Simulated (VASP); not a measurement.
Input:

```
Na2CN2
1.0
    2.50096    -2.47625     0.00313
    2.50096     2.47625     0.00313
   -1.86151     0.00000     5.20493
Na C N
2 1 2
Direct
  0.32459   0.32459   0.69035
  0.67541   0.67541   0.30965
  0.00000   0.00000   0.00000
  0.15682   0.15682   0.22824
  0.84318   0.84318   0.77176
```

The numbers are results of PBEsol GGA, VASP's PBE PAW potentials (set 64) (plane waves; VASP 6.6.1), not measurements. Settings: 520 eV cut-off, 8×8×6 Γ-centred mesh, Gaussian smearing of 0.010 eV, potentials Na_pv C N.

Problem. Give the direction-averaged independent-particle dielectric function (no local fields, no excitons; a broadening of 0.1 eV leaves a tail below the gap, and fine structure carries the noise of the k-mesh).

Solution. 
```csv
ħω (eV),ε₁,ε₂
0.00,3.32,0.00
0.30,3.32,0.00
0.70,3.34,0.01
1.00,3.36,0.01
1.40,3.41,0.01
1.80,3.47,0.02
2.10,3.53,0.02
2.50,3.63,0.03
2.80,3.74,0.04
3.20,3.92,0.06
3.60,4.18,0.10
3.90,4.41,0.20
4.30,4.68,0.32
4.60,5.16,0.38
5.00,6.17,0.93
5.40,7.64,3.05
5.70,7.45,5.15
6.10,4.19,5.48
6.50,2.44,8.85
6.80,-2.19,5.50
7.20,-0.66,2.62
7.50,-0.10,1.94
7.90,0.59,1.49
8.30,1.07,1.42
8.60,0.98,1.58
9.00,1.41,1.31
9.30,1.81,1.17
9.70,2.37,2.06
10.10,1.50,2.51
10.40,1.00,2.28
10.80,1.35,2.17
11.20,0.97,2.67
```
ε₂ peaks at 5.8 eV (height 6.6), 6.5 eV (height 8.9); ε₁(0) averages 3.32, so the electronic refractive index below the gap tends to √3.32 = 1.82.

The structure comes from a computed database's Na2CN2 entry (C2/m); how it stands against other phases isn't given here. It was relaxed first.
